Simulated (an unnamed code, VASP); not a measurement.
**NbCu2 in VASP and in the unnamed code**

File INCAR:

```
SYSTEM = NbCu2
PREC     = Accurate       ! precision mode
ENCUT    = 520            ! plane-wave cutoff, eV
EDIFF    = 1E-6           ! SCF threshold, eV
ISMEAR   = 1              ! smearing method
SIGMA    = 0.0114         ! smearing width, eV
LREAL    = .FALSE.        ! projectors in reciprocal space
LASPH    = .TRUE.         ! aspherical terms in the spheres
NELM     = 150            ! most SCF steps
ALGO     = Normal         ! electronic algorithm
ISIF     = 2              ! what is computed and relaxed
LWAVE    = .FALSE.        ! write WAVECAR
LCHARG   = .FALSE.        ! write CHGCAR
ISPIN    = 2              ! spin polarisation
MAGMOM   = 1 1 1 1 1 1    ! initial moments
LORBIT   = 11             ! projections on sites
LMAXMIX  = 4              ! l up to which the mixer works
LDAU     = .TRUE.         ! DFT+U
LDAUTYPE = 2            
LDAUL    = -1 2           ! shell
LDAUU    = 0 4.13         ! U, eV
LDAUJ    = 0 0          
LDAUPRINT= 1            
GGA      = PE             ! functional
NBANDS   = 48             ! bands
```

File KPOINTS:

```
regular mesh
0
G
  6 6 6
  0 0 0
```

The input POSCAR:

```
NbCu2
1.0
    0.0000000000      3.5344540000      3.5344540000
    3.5344540000      0.0000000000      3.5344540000
    3.5344540000      3.5344540000      0.0000000000
Nb Cu
2 4
Direct
    0.0000000000      0.0000000000      0.0000000000
    0.2500000000      0.2500000000      0.2500000000
    0.6250000000      0.6250000000      0.6250000000
    0.1250000000      0.6250000000      0.6250000000
    0.6250000000      0.6250000000      0.1250000000
    0.6250000000      0.1250000000      0.6250000000
```

Input for the unnamed code:

```yaml
crystal:
  lattice:
    - [0.0, 3.534454, 3.534454]
    - [3.534454, 0.0, 3.534454]
    - [3.534454, 3.534454, 0.0]
  atoms:
    - { symbol: Nb, position: [0.0, 0.0, 0.0], spin: 1.0 }
    - { symbol: Nb, position: [0.25, 0.25, 0.25], spin: 1.0 }
    - { symbol: Cu, position: [0.625, 0.625, 0.625], spin: 1.0 }
    - { symbol: Cu, position: [0.125, 0.625, 0.625], spin: 1.0 }
    - { symbol: Cu, position: [0.625, 0.625, 0.125], spin: 1.0 }
    - { symbol: Cu, position: [0.625, 0.125, 0.625], spin: 1.0 }
kpoints:
  mp_grid: { grid: [6, 6, 6], shift: [0, 0, 0] }
  band_path:
    path:
      - [0.0, 0.0, 0.0]
      - [0.5, 0.0, 0.5]
      - [0.625, 0.25, 0.625]
      - [0.375, 0.375, 0.75]
      - [0.0, 0.0, 0.0]
      - [0.5, 0.5, 0.5]
      - [0.5, 0.25, 0.75]
      - [0.5, 0.0, 0.5]
    npoints: 8
magnetization:
  spin_polarized: true
scf:
  occupations: { method: cold, width: 0.0114 }
  lower_state_search: "off"
  max_iter: 200
hamiltonian:
  pseudopotentials: { kind: paw }
  xc: pbe
  hubbard:
    sites: [{ species: Cu, l: d, u_eff: 4.13 }]
    projectors: all-electron-ortho-atomic
basis:
  ecutwfc: 420
  fft_grid_basis: typed
output:
  forces: true
  stress: true
  eigenvalues: true
  bader: true
  populations: true
  elf: true
  write_potential: true
  volumetric_format: npy
  dos:
    e_range: [-12, 8]
    de: 0.05
    projected: { site_lists: { Cu: [Cu], Nb: [Nb] } }
checkpoint:
  read: saved_state
```

The cell was built by a generator and needn't be a form met in nature.

Alike in both runs: task single point; functional PBE; k mesh 6 × 6 × 6; collinear spin; Hubbard terms Cu d U = 4.13 eV.

|  | VASP | unnamed code |
| --- | --- | --- |
| version | VASP 6.6.1 | unnamed code |
| potentials or method | VASP PAW PBE potentials, release 64 (Nb_sv, Cu) | PAW plane waves |
| plane-wave cutoff (eV) | 520 | 420 |
| occupations | methfessel-paxton of order 1, width 0.0114 eV | cold, width 0.0114 eV |
| valence electrons in the cell | 70 | 102 |

VASP gave:

| Quantity | Value |
| --- | --- |
| pressure (GPa) | -7.4 |
| net moment per atom (μB) | 0.37 |
| size of the moment on the site where the two differ most (μB) | 0.66 |

Question: Which values does the unnamed code return?

Answer: Pressure (GPa): -4.9; net moment per atom (μB): 0.37; size of the moment on the site where the two differ most (μB): 0.71.

Site moments also hang on the region over which each program counts them. The programs project onto different local orbitals, so the same U acts differently. The two sets of potentials don't hold the same shells in valence. The unnamed code warned: «filled_band_counts_differ_across_k_points».

Caveats: the U is typed as a test and isn't derived for this compound. The state reached can hang on the start; a lower one may exist.
